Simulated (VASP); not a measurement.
# LaMgTl (P1) in VASP: single point with r2SCAN

Aim: the single point of LaMgTl with r2SCAN.

Program: VASP 6.6.1. These are calculated values, not measurements. Logs are shortened: lines on timing, memory, paths and dates and some standing lists are left out, and cuts for length are marked.

**1. The cell of the first run**

The typed cell holds 9 atoms: a = 7.807 Å, b = 7.994 Å, c = 4.821 Å, α = 88.67°, β = 92.68°, γ = 119.91°.

**2. Single point, r2SCAN**

POSCAR reads:

```
LaMgTl
1.0
    7.8051762700     -0.0465026600     -0.1834423500
   -3.9428613200      6.9528174300      0.0924628800
   -0.1121928900      0.0005243200      4.8194718200
La Mg Tl
3 3 3
Direct
    0.4201950000      0.0095740000      0.0267990000
    0.5755960000      0.5738160000      0.9930670000
    0.0072110000      0.4350810000      0.0085830000
    0.7482980000      0.9954680000      0.4994080000
    0.2535840000      0.2613270000      0.5112230000
    0.9859220000      0.7461410000      0.4888250000
    0.0067050000      0.0124820000      0.9832780000
    0.6503520000      0.3302040000      0.4808870000
    0.3415550000      0.6854500000      0.4905470000
```

INCAR.step1 reads:

```
SYSTEM = LaMgTl
PREC = Accurate
ENCUT = 660
ISMEAR = -1
SIGMA = 0.1
LREAL = .False.
LASPH = .True.
NELM = 200
NBANDS = 49
GGA = PE
ALGO = Normal
EDIFF = 1E-5
LWAVE = .True.
LCHARG = .False.
GGA_COMPAT = .False.
LMAXMIX = 6
```

INCAR.step2 reads:

```
SYSTEM = LaMgTl
PREC = Accurate
ENCUT = 660
EDIFF = 1E-6
ISMEAR = -1
SIGMA = 0.1
LREAL = .False.
LASPH = .True.
NELM = 200
ALGO = Normal
ISIF = 2
LWAVE = .False.
LCHARG = .False.
METAGGA = R2SCAN
LMIXTAU = .True.
NBANDS = 49
ISTART = 1
GGA_COMPAT = .False.
LMAXMIX = 6
```

KPOINTS reads:

```
Automatic mesh
0
Gamma
  3 3 4
  0.5 0.5 0.5
```

Potentials or basis: VASP PAW PBE potentials, release 64 (La, Mg, Tl_d).

Launch:

```console
$ cat potpaw_PBE.64/La/POTCAR potpaw_PBE.64/Mg/POTCAR potpaw_PBE.64/Tl_d/POTCAR > POTCAR
$ cp INCAR.step1 INCAR
$ mpirun -np 1 vasp_std > vasp.out
$ cp INCAR.step2 INCAR
$ mpirun -np 1 vasp_std > vasp.out
```

OUTCAR:

```text
SYSTEM = LaMgTl
   PREC = Accurate
   ENCUT = 660
   EDIFF = 1E-6
   ISMEAR = -1
   LREAL = .False.
   LASPH = .True.
   NELM = 200
   ISIF = 2
   METAGGA = R2SCAN
   ISTART = 1

 ion  position               nearest neighbor table
   1  0.420  0.010  0.027-   8 3.14   9 3.22   7 3.24   4 3.39   8 3.50   9 3.51
   2  0.576  0.574  0.993-   8 3.23   9 3.33   5 3.38   8 3.42   7 3.44   9 3.47   5 3.58   6 3.59

   3  0.007  0.435  0.009-   9 3.26   7 3.38   8 3.44   8 3.47   9 3.50   6 3.50   6 3.55
   4  0.748  0.995  0.499-   9 2.89   7 2.97   8 3.13   7 3.23   6 3.33   1 3.39   5 3.42
   5  0.254  0.261  0.511-   8 2.87   7 3.04   9 3.11   7 3.18   2 3.38   4 3.42   6 3.57   2 3.58

   6  0.986  0.746  0.489-   8 3.04   9 3.05   7 3.15   7 3.18   4 3.33   3 3.50   3 3.55   5 3.57
                             2 3.59
   7  0.007  0.012  0.983-   4 2.97   5 3.04   6 3.15   6 3.18   5 3.18   4 3.23   1 3.24   3 3.38
                             2 3.44
   8  0.650  0.330  0.481-   5 2.87   6 3.04   4 3.13   1 3.14   2 3.23   2 3.42   3 3.44   3 3.47
                             1 3.50
   9  0.342  0.685  0.491-   4 2.89   6 3.05   5 3.11   1 3.22   3 3.26   2 3.33   2 3.47   3 3.50
                             1 3.51

  LATTYP: Found a triclinic cell.
 ALAT       =     9.4297151938
 B/A-ratio  =     1.4697544997
 C/A-ratio  =     0.5112325713
 COS(alpha) =     0.0003510190
 COS(beta)  =     0.5308466719
 COS(gamma) =     0.7399286834

  Lattice vectors:

 A1 = (   4.0550542100,  -6.9533417500,  -4.9119347000)
 A2 = (   0.0805463700, -13.8591322000,  -0.0014834100)
 A3 = (   0.1121928900,  -0.0005243200,  -4.8194718200)

Analysis of symmetry for initial positions (statically):
=====================================================================
 Subroutine PRICEL returns:
 Original cell was already a primitive cell.

 Routine SETGRP: Setting up the symmetry group for a
 triclinic supercell.

 Subroutine GETGRP returns: Found  1 space group operations
 (whereof  1 operations were pure point group operations)
 out of a pool of  2 trial point group operations.

The static configuration has the point symmetry C_1 .

Analysis of symmetry for dynamics (positions and initial velocities):
=====================================================================
 Subroutine PRICEL returns:
 Original cell was already a primitive cell.

 Routine SETGRP: Setting up the symmetry group for a
[... 117 lines left out ...]
   IBRION =     -1    ionic relax: 0-MD 1-quasi-New 2-CG
   NFREE  =      0    steps in history (QN), initial steepest desc. (CG)
   ISIF   =      2    stress and relaxation
   ISYM   =      2    0-nonsym 1-usesym 2-fastsym
   POTIM  = 0.5000    time-step for ionic-motion
   TEBEG  =    0.0;   TEEND  =   0.0 temperature during run
   PSTRESS=    0.0 pullay stress
   NELECT =      78.0000    total number of electrons
   NUPDOWN=      -1.0000    fix difference up-down
   EMIN   =  10.00;   EMAX   =-10.00  energy-range for DOS
   EFERMI =   0.00;   METHOD = LEGACY
   ISMEAR =    -1;   SIGMA  =   0.10  broadening in eV -4-tet -1-fermi 0-gaus
   EFERMI_NEDOS =   21; number of points for ismear=-14 and -15
   IALGO  =     38    algorithm
   IMIX   =      4    mixing-type and parameters
     AMIX     =   0.40;   BMIX     =  1.00
     AMIX_MAG =   1.60;   BMIX_MAG =  1.00
  volume/ion in A,a.u.               =      28.95       195.34
  Fermi-wavevector in a.u.,A,eV,Ry     =   1.095203  2.069633 16.319768  1.199469
  Thomas-Fermi vector in A             =   2.231522
   LORBIT       =      0    0 simple, 1 ext, 2 COOP (PROOUT), +10 PAW based schemes
   METAGGA = R2SCAN    functional components
   LHFCALC =     F    Hartree Fock is set to
   AEXX    =    0.0000 exact exchange contribution
   IVDW    =     0    specifies the selected vdW correction
   LEPSILON=     F    determine dielectric tensor
   LRPA    =     F    only Hartree local field effects (RPA)
 non-spin polarized calculation
  energy-cutoff  :      660.00
  volume of cell :      260.52
 maximum number of plane-waves:     10053
 NGX is ok and might be reduce to    70
   NGX = 33   NGY = 33   NGZ = 21

 number of electron      77.9999999 magnetization

 Free energy of the ion-electron system (eV)
  ---------------------------------------------------
  ext. energy  EPLUGINS =         0.00000000
  ---------------------------------------------------
  free energy    TOTEN  =      -265.29891234 eV

  energy without entropy =     -265.23512788  energy(sigma->0) =     -265.26702011

 E-fermi :   6.3474     XC(G=0): -10.2017

 val. band max:        6.1282652359   @ k =   0.1667  -0.1667   0.3750
 cond. band min:       6.5823104377   @ k =   0.5000   0.5000   0.1250
 fundamental gap:      0.4540452019
 Fermi energy:         6.3473673563

 k-point     1 :       0.1667    0.1667    0.1250
  band No.  band energies     occupation
      1     -28.0832      2.00000
      2     -27.9895      2.00000
      3     -27.9367      2.00000
      4     -11.5366      2.00000
      5     -11.4566      2.00000
      6     -11.3845      2.00000
[... 925 lines left out ...]
     48       8.1162      0.00000
     49       8.1784      0.00000

------------------------ aborting loop because EDIFF is reached ----------------------------------------

  FORCE on cell =-STRESS in cart. coord.  units (eV):
  Direction    XX          YY          ZZ          XY          YZ          ZX
  --------------------------------------------------------------------------------------
  -------------------------------------------------------------------------------------
  Total        1.1538894     -1.3852386     -0.0242356      0.3867351      0.3930509      3.7490667
  in kB        7.0964198     -8.5192168     -0.1490488      2.3784209      2.4172627     23.0567590
  external PRESSURE =      -0.5239486 kB  Pullay stress =       0.0000000 kB

 VOLUME and BASIS-vectors are now :
 -----------------------------------------------------------------------------
  energy-cutoff  :      660.00
  volume of cell :      260.52
      direct lattice vectors                 reciprocal lattice vectors
     7.805176270 -0.046502660 -0.183442350     0.128624635  0.072901810  0.002986333
    -3.942861320  6.952817430  0.092462880     0.000859915  0.144314177  0.000004318
    -0.112192890  0.000524320  4.819471820     0.004879310  0.000006137  0.207605202

 POSITION                                       TOTAL-FORCE (eV/Angst)
 -----------------------------------------------------------------------------------
      3.23894      0.04704      0.05296         0.130135     -0.249839     -0.793911
      2.11874      3.96339      4.73353        -0.100772      0.504375     -0.012073
     -1.66014      3.02471      0.08027        -0.152803     -0.289642     -0.287006
      1.85958      6.88677      2.36166         0.279644      0.262592      0.081869
      0.89154      1.80543      2.44147        -0.408850     -0.307371     -0.252040
      4.69852      5.14219      2.24401        -0.004067      0.353732      0.088438
     -0.10720      0.08699      4.73880        -0.308986     -0.119797      0.330633
      3.72021      2.26586      2.22885         0.637219      0.250656      0.549431
     -0.09177      4.75018      2.36490        -0.071520     -0.404708      0.294659
 -----------------------------------------------------------------------------------
    total drift:                                0.003972     -0.004550      0.006068

  FREE ENERGIE OF THE ION-ELECTRON SYSTEM (eV)
  ---------------------------------------------------
  free  energy   TOTEN  =      -265.2989123410 eV

  energy  without entropy=     -265.2351278766  energy(sigma->0) =     -265.26702011
```

OUTCAR.step1:

```text
SYSTEM = LaMgTl
   PREC = Accurate
   ENCUT = 660
   ISMEAR = -1
   LREAL = .False.
   LASPH = .True.
[... 1186 lines left out ...]
     -0.10720      0.08699      4.73880        -0.295375     -0.119615      0.334654
      3.72021      2.26586      2.22885         0.638699      0.222808      0.552072
     -0.09177      4.75018      2.36490        -0.069248     -0.390546      0.304377
 -----------------------------------------------------------------------------------
    total drift:                               -0.000281      0.000477      0.003136

  FREE ENERGIE OF THE ION-ELECTRON SYSTEM (eV)
  ---------------------------------------------------
  free  energy   TOTEN  =       -29.0331370488 eV

  energy  without entropy=      -28.9272208733  energy(sigma->0) =      -28.98017896
```

OSZICAR.step1:

```text
N       E                     dE             d eps       ncg     rms          rms(c)
DAV:   1     0.102374933041E+04    0.10237E+04   -0.33605E+04  1764   0.238E+03
DAV:   2     0.258136076182E+03   -0.76561E+03   -0.69471E+03  2197   0.414E+02
DAV:   3    -0.126467368574E+01   -0.25940E+03   -0.25443E+03  2756   0.260E+02
DAV:   4    -0.272765801884E+02   -0.26012E+02   -0.25130E+02  3051   0.100E+02
DAV:   5    -0.297313819738E+02   -0.24548E+01   -0.24196E+01  3351   0.251E+01    0.656E+00
DAV:   6    -0.290915078046E+02    0.63987E+00   -0.56713E+00  2976   0.121E+01    0.368E+00
DAV:   7    -0.290385206560E+02    0.52987E-01   -0.98420E-01  3312   0.619E+00    0.197E+00
DAV:   8    -0.290318035776E+02    0.67171E-02   -0.17613E-01  3216   0.248E+00    0.478E-01
DAV:   9    -0.290328892436E+02   -0.10857E-02   -0.23398E-02  3360   0.980E-01    0.207E-01
DAV:  10    -0.290331192562E+02   -0.23001E-03   -0.26355E-03  3440   0.347E-01    0.420E-02
DAV:  11    -0.290331331245E+02   -0.13868E-04   -0.31594E-04  3016   0.113E-01    0.184E-02
DAV:  12    -0.290331370488E+02   -0.39243E-05   -0.41432E-05  2152   0.472E-02
   1 F= -.29033137E+02 E0= -.28980179E+02  d E =-.105916E+00
```

Run time: 1.8 h. Hardware: 1 thread of Intel Xeon 8259CL, shared host; peak memory 0.72 GiB.

Results:

| Quantity | Value |
| --- | --- |
| Free energy | -265.2989 eV |
| Pressure | -0.1 GPa |
| Largest force | 0.878 eV/Å |
| Band gap on the k mesh | 0.45 eV (least direct gap 0.56 eV) |

Forces on the atoms (eV/Å):
```
La   0.130 -0.250 -0.794
La  -0.101  0.504 -0.012
La  -0.153 -0.290 -0.287
Mg   0.280  0.263  0.082
Mg  -0.409 -0.307 -0.252
Mg  -0.004  0.354  0.088
Tl  -0.309 -0.120  0.331
Tl   0.637  0.251  0.549
Tl  -0.072 -0.405  0.295
```

Stress tensor (GPa, compression positive):
```
 0.71  0.24  2.31
 0.24 -0.85  0.24
 2.31  0.24 -0.01
```

Levels at points of the mesh, in eV from the valence-band top:
```tsv
k point	band 36	band 37	band 38	band 39	band 40	band 41	band 42	band 43
(0.17, 0.17, 0.12)	-0.69	-0.56	-0.23	-0.05	0.57	0.76	0.87	1.16
```

Caveat: the PAW data sets were made with another functional, which shifts forces and pressure a little; spin-orbit coupling is left out, which moves the levels of the heavy elements; a shifted mesh leaves out Γ, where band edges can lie.
